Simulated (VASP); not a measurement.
A cell of ZrO2 (fluorite) near equilibrium:

```
CELL_PARAMETERS angstrom
      0.00000     2.55920     2.55920
      2.55920     0.00000     2.55920
      2.55920     2.55920     0.00000
ATOMIC_POSITIONS crystal
  Zr 0.00000 0.00000 0.00000
  O  0.25000 0.25000 0.25000
  O  0.75000 0.75000 0.75000
```

Method: PBE GGA, VASP's PBE PAW potentials (set 64) (plane waves; VASP).

```
run               ΔE (meV/atom)    σxx    σyy    σzz  largest shear component, with its sign (GPa)  largest force (eV/Å)  gap (eV)
----------------  -------------  -----  -----  -----  --------------------------------------------  --------------------  --------
as it is                    0.0  -0.28  -0.28  -0.28                                          0.00                 0.000      3.31
after one change           37.5   0.78   0.78   2.67                                         -4.48                 1.514      3.28
```
Stress is in GPa, positive when the cell is compressed; gaps are those on the k-mesh, and 0.00 means metallic.

Problem. What was changed between the two runs?
A. isotropic strain of +3.0 %
B. biaxial strain of -2.0 % in the xz plane
C. atom 3 (O) moved by -0.150 Å along z
D. isotropic strain of +1.0 %

Solution. C, atom 3 (O) moved by -0.150 Å along z

The compound is ZrO2 in the fluorite structure, the high-temperature cubic form, which is unstable at 0 K; the monoclinic form is the stable one.
